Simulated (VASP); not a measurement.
OSZICAR of a VASP run on ZrAl3 (space group I4/mmm):

### OSZICAR
```
       N       E                     dE             d eps       ncg     rms          rms(c)
DAV:   1     0.166138961646E+03    0.16614E+03   -0.14675E+04  2256   0.942E+02
DAV:   2    -0.308847847191E+02   -0.19702E+03   -0.19356E+03  2526   0.254E+02
DAV:   3    -0.471508990603E+02   -0.16266E+02   -0.16130E+02  3724   0.528E+01
DAV:   4    -0.479324935456E+02   -0.78159E+00   -0.77923E+00  2784   0.121E+01
DAV:   5    -0.479577709835E+02   -0.25277E-01   -0.25268E-01  3344   0.197E+00    0.189E+01
DAV:   6    -0.466458385732E+02    0.13119E+01   -0.59122E+00  2556   0.110E+01    0.726E+00
DAV:   7    -0.465120220523E+02    0.13382E+00   -0.43001E-01  3160   0.293E+00    0.255E+00
DAV:   8    -0.464860075356E+02    0.26015E-01   -0.40647E-02  2684   0.960E-01    0.467E-01
DAV:   9    -0.464844719469E+02    0.15356E-02   -0.39306E-03  2846   0.333E-01    0.221E-01
DAV:  10    -0.464842362561E+02    0.23569E-03   -0.59170E-04  3036   0.157E-01    0.788E-02
DAV:  11    -0.464842325562E+02    0.36999E-05   -0.10250E-04  3110   0.410E-02    0.274E-02
DAV:  12    -0.464842249105E+02    0.76458E-05   -0.36047E-05  2998   0.349E-02    0.466E-03
DAV:  13    -0.464842248236E+02    0.86856E-07   -0.18492E-06  1942   0.747E-03
   1 F= -.46484225E+02 E0= -.46447650E+02  d E =-.731495E-01
```

Q: Which electronic solver shows in the log?

A: It is blocked Davidson (ALGO = Normal, or the opening steps of other solvers). The INCAR had ALGO = Normal.

Q: Can the final energy be trusted as converged?

A: The calculation finished and met its thresholds. It stopped with EDIFF = 1E-6, NELM = 100 (PBEsol GGA, plane waves, VASP's PBE PAW potentials (set 64)).

The structure comes from a computed database's ZrAl3 entry; how it stands against other phases isn't given here. The cell was scaled from that entry's and not relaxed: it is stretched, with a pressure of about −7.3 GPa in this run, so the energy isn't that of the equilibrium crystal. The k-mesh is coarse (spacing up to 0.31 per Å, 2π included), so the numbers may not be converged in it. The run is one of a series of settings (GGA = PS, POTCAR Zr_sv Al (PBE.64 set) against the base run), some of them coarse on purpose.
